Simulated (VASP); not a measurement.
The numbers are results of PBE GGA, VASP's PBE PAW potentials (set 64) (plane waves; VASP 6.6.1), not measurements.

The input files of a VASP run:

File POSCAR:
```
Sb in layer 6 of a Ge(100) film
1
    8.1458700000     0.0000000000     0.0000000000
    0.0000000000     8.1458700000     0.0000000000
    0.0000000000     0.0000000000    31.3220000000
Ge Sb H
43 1 16
Direct
  0.0000026941   0.9999936713   0.2702254301
  0.2499952064   0.9999952807   0.3156943749
  0.2499316957   0.2493921985   0.3618799134
  0.0006910525   0.2518867715   0.4076798562
  0.9866644858   0.9999064634   0.4515324617
  0.2499924171   0.2675766933   0.5491430900
  0.9972878392   0.2495339394   0.5925020754
  0.0005982865   0.9999556425   0.6381891754
  0.2499867749   0.0000013168   0.6842766664
  0.2499805758   0.2499993091   0.7297591520
  0.9999671811   0.4999915155   0.2702599974
  0.2500282847   0.4999918695   0.3157831963
  0.2499302431   0.7505952069   0.3618699815
  0.0007699378   0.7481130212   0.4076985393
  0.9991329522   0.4999628189   0.4540824141
  0.2499643686   0.5003882283   0.4990655560
  0.2499902478   0.7339516962   0.5489180479
  0.9976184075   0.7504976983   0.5924396234
  0.0001623108   0.5000112098   0.6381591223
  0.2500217646   0.4999886410   0.6842927598
  0.2499802331   0.7499965327   0.7297590231
  0.4999769602   0.9999939462   0.2702255771
  0.7499767682   0.0000183654   0.3156573456
  0.7500025570   0.2494825101   0.3619209877
  0.4993531047   0.2522831837   0.4075895311
  0.5159570604   0.9999984611   0.4511415859
  0.7504961965   0.9999795234   0.5008126763
  0.7499006727   0.2508725730   0.5457832321
  0.5026369118   0.2496828821   0.5925245188
  0.4993656037   0.9999570991   0.6381709930
  0.7499796204   0.0000274166   0.6842044776
  0.7499827600   0.2500746220   0.7297508232
  0.4999889257   0.4999910148   0.2702542968
  0.7500098854   0.4999838918   0.3158138947
  0.7500029289   0.7505372417   0.3619331152
  0.4992453144   0.7476775550   0.4076031530
  0.5008876501   0.4999601757   0.4541220513
  0.7500047271   0.5000084357   0.5000155862
  0.7499032602   0.7491471815   0.5458137978
  0.5023250345   0.7503459933   0.5924538401
  0.4998591439   0.4999728260   0.6381651703
  0.7499698941   0.5000162888   0.6841800580
  0.7499833676   0.7499047547   0.7297466726
  0.2514083474   0.0008597777   0.5003279203
  0.9999642499   0.1493055619   0.2396865191
  0.9999632189   0.8506781382   0.2396836039
  0.3989429647   0.2500134671   0.7602947521
  0.1010138208   0.2500149125   0.7602993291
  0.9999820150   0.6493459587   0.2396934877
  0.9999822292   0.3506500905   0.2396939535
  0.3989435561   0.7499797682   0.7602941942
  0.1010130671   0.7499785403   0.7602988889
  0.5000073938   0.1493045541   0.2396857124
  0.5000085975   0.8506793042   0.2396829089
  0.8989805289   0.2499843966   0.7602891202
  0.6009928650   0.2499851649   0.7602889588
  0.5000006767   0.6493433972   0.2396930282
  0.5000001818   0.3506520949   0.2396932770
  0.8989822579   0.7500176500   0.7602889471
  0.6009917223   0.7500165567   0.7602885576
```

File KPOINTS:
```
Automatic mesh
0
Gamma
  3 3 1
0 0 0
```

INCAR:
```
! general
SYSTEM  = Sb in layer 6 of a Ge(100) film
PREC    = Normal
ENCUT   = 450
LREAL   = Auto
LASPH   = T
SYMPREC = 1E-4

! electronic loop
EDIFF   = 1E-6
NELM    = 100
NELMIN  = 4
ALGO    = Normal
LMAXMIX = 4

! smearing
ISMEAR  = 0
SIGMA   = 0.05

! functional
GGA     = PE

! spin
ISPIN   = 2
MAGMOM  = 60*0.0167
NUPDOWN = 1

! output
LWAVE   = F
LCHARG  = F
LORBIT  = 11
LVHAR   = T

! other
LDIPOL  = T
IDIPOL  = 3
DIPOL   = 0.5 0.5 0.5
```

POTCAR, in this order: Ge Sb H (PBE.64 set). Program: vasp_std. Read from the step before: WAVECAR.

The run wrote:

OSZICAR:
```
       N       E                     dE             d eps       ncg     rms          rms(c)
DAV:   1    -0.245151674825E+03   -0.24515E+03   -0.20576E-05  2880   0.250E-02    0.437E-03
DAV:   2    -0.245151673588E+03    0.12370E-05   -0.21994E-05  3048   0.437E-02    0.426E-03
DAV:   3    -0.245151667640E+03    0.59480E-05   -0.46239E-06  2656   0.219E-02    0.962E-04
DAV:   4    -0.245151667335E+03    0.30486E-06   -0.24456E-06  2520   0.337E-03
   1 F= -.24515167E+03 E0= -.24514997E+03  d E =-.340460E-02  mag=     1.0000
```

**OUTCAR**
```
------------------------ aborting loop because EDIFF is reached ----------------------------------------
  FORCE on cell =-STRESS in cart. coord.  units (eV):
  Direction    XX          YY          ZZ          XY          YZ          ZX
  --------------------------------------------------------------------------------------
  Total       18.9319682     18.4533821      4.1410422      0.0135654      0.0429231      0.0251702
  in kB       14.5942545     14.2253225      3.1922419      0.0104573      0.0330885      0.0194031
  external PRESSURE =      10.6706063 kB  Pullay stress =       0.0000000 kB
  volume of cell :     2078.38
      direct lattice vectors                 reciprocal lattice vectors
     8.145870000  0.000000000  0.000000000     0.122761596  0.000000000  0.000000000
     0.000000000  8.145870000  0.000000000     0.000000000  0.122761596  0.000000000
     0.000000000  0.000000000 31.322000000     0.000000000  0.000000000  0.031926441
 POSITION                                       TOTAL-FORCE (eV/Angst)
 -----------------------------------------------------------------------------------
      0.00002      8.14582      8.46400        -0.006649     -0.001648      0.125002
      2.03643      8.14583      9.88818        -0.000758      0.000137     -0.087091
      2.03591      2.03152     11.33480        -0.002492     -0.002385     -0.098619
      0.00563      2.05184     12.76935        -0.055991      0.085186     -0.140219
      8.03724      8.14511     14.14290        -0.062315      0.019093     -0.073229
      2.03641      2.17964     17.20026         0.001264     -0.085896      0.029370
      8.12378      2.03267     18.55835        -0.088957      0.056229      0.132795
      0.00487      8.14551     19.98936        -0.028403      0.004099      0.097156
      2.03636      0.00001     21.43291        -0.000358      0.000058      0.128633
      2.03631      2.03646     22.85752        -0.003179      0.005893     -0.223330
      8.14560      4.07287      8.46508        -0.031916      0.000130      0.134729
      2.03670      4.07287      9.89096        -0.004646     -0.001760     -0.046626
      2.03590      6.11425     11.33449        -0.003678      0.000821     -0.099315
      0.00627      6.09403     12.76993        -0.061966     -0.101774     -0.143100
      8.13881      4.07263     14.22277        -0.060300      0.001807     -0.043064
      2.03618      4.07610     15.63173        -0.004302      0.009395     -0.144968
      2.03639      5.97868     17.19321         0.001996      0.089389      0.028900
      8.12647      6.11346     18.55639        -0.103928     -0.064331      0.151704
      0.00132      4.07303     19.98842        -0.079259      0.004478      0.129439
      2.03664      4.07284     21.43342        -0.002244     -0.001752      0.076497
      2.03631      6.10937     22.85751        -0.002921     -0.007437     -0.224164
      4.07275      8.14582      8.46401         0.003077     -0.001701      0.123864
      6.10921      0.00015      9.88702        -0.002330     -0.001682     -0.048287
      6.10942      2.03225     11.33609         0.006586      0.060318     -0.100579
      4.06767      2.05507     12.76652         0.058534      0.099246     -0.149544
      4.20292      8.14586     14.13066        -0.027098      0.000949     -0.020200
      6.11344      8.14570     15.68645         0.024907      0.000335      0.093008
      6.10859      2.04358     17.09502         0.003962      0.079513      0.004951
      4.09441      2.03388     18.55905         0.090600      0.048615      0.126426
      4.06777      8.14552     19.98879         0.019844     -0.002763      0.101072
      6.10924      0.00022     21.43065        -0.003060     -0.003309      0.089697
      6.10926      2.03708     22.85726        -0.001185      0.031983     -0.239114
      4.07284      4.07286      8.46491         0.031912      0.000314      0.136991
      6.10948      4.07280      9.89192         0.003861      0.000955     -0.057388
      6.10943      6.11378     11.33647         0.005595     -0.059227     -0.096425
      4.06679      6.09048     12.76695         0.065662     -0.092721     -0.152792
      4.08017      4.07261     14.22401         0.055300     -0.001832     -0.054885
      6.10944      4.07300     15.66149         0.003641      0.003508     -0.008672
      6.10861      6.10246     17.09598         0.004698     -0.080064      0.009616
      4.09187      6.11222     18.55684         0.096513     -0.049557      0.136979
      4.07179      4.07271     19.98861         0.079611      0.006623      0.137802
      6.10916      4.07307     21.42989         0.001395     -0.000489      0.122117
      6.10927      6.10863     22.85713        -0.001473     -0.030171     -0.237469
      2.04794      0.00700     15.67127         0.096847     -0.008758      0.104845
      8.14558      1.21622      7.50746         0.002503      0.089214     -0.005536
      8.14557      6.92951      7.50737         0.002264     -0.089425     -0.004653
      3.24974      2.03658     23.81395         0.117954     -0.004458      0.036847
      0.82285      2.03659     23.81410        -0.118869     -0.004165      0.035629
      8.14572      5.28949      7.50768         0.008138      0.077988     -0.003139
      8.14573      2.85635      7.50769         0.008176     -0.080429     -0.004035
      3.24974      6.10924     23.81393         0.118098      0.003178      0.036662
      0.82284      6.10923     23.81408        -0.119045      0.002798      0.035386
      4.07300      1.21622      7.50744        -0.004891      0.088928     -0.005714
      4.07301      6.92952      7.50735        -0.004666     -0.089116     -0.004834
      7.32298      2.03634     23.81378         0.112213     -0.009818      0.039609
      4.89561      2.03635     23.81377        -0.115422     -0.009864      0.040212
      4.07294      5.28947      7.50767        -0.009855      0.079389     -0.003610
      4.07294      2.85637      7.50767        -0.009868     -0.081808     -0.004466
      7.32299      6.10955     23.81377         0.111241      0.008849      0.039248
      4.89560      6.10954     23.81376        -0.114365      0.008918      0.039879
 -----------------------------------------------------------------------------------
    total drift:                                0.068459      0.035825     -0.435990
  FREE ENERGIE OF THE ION-ELECTRON SYSTEM (eV)
  ---------------------------------------------------
  free  energy   TOTEN  =      -245.1516673354 eV

  energy  without entropy=     -245.1482627390  energy(sigma->0) =     -245.14996504

 total charge

# of ion       s       p       d       tot
------------------------------------------
    1        1.103   1.364   0.081   2.548
    2        1.124   1.230   0.053   2.407
    3        1.133   1.213   0.055   2.401
    4        1.136   1.216   0.056   2.409
    5        1.147   1.212   0.058   2.418
    6        1.149   1.210   0.058   2.416
    7        1.136   1.217   0.057   2.410
    8        1.133   1.213   0.055   2.401
    9        1.124   1.231   0.053   2.408
   10        1.103   1.366   0.081   2.550
   11        1.103   1.363   0.081   2.547
   12        1.125   1.226   0.052   2.403
   13        1.133   1.213   0.055   2.401
   14        1.136   1.217   0.056   2.409
   15        1.139   1.212   0.056   2.407
   16        1.143   1.226   0.059   2.428
   17        1.148   1.211   0.058   2.417
   18        1.136   1.217   0.057   2.409
   19        1.134   1.210   0.055   2.399
   20        1.124   1.229   0.053   2.406
   21        1.103   1.366   0.081   2.550
   22        1.103   1.364   0.081   2.548
   23        1.124   1.229   0.053   2.406
   24        1.134   1.209   0.055   2.398
...
```
(Selected blocks of OUTCAR.)

This is a static run: the electronic loop converged and the atoms were not moved. Forces of up to 0.24 eV/Å remain, so the geometry is not relaxed at these settings.

The cell is a thin slab with vacuum, built from Ge (diamond), with one Ge replaced by Sb and both faces capped with H. The total moment was held at 1 μB.
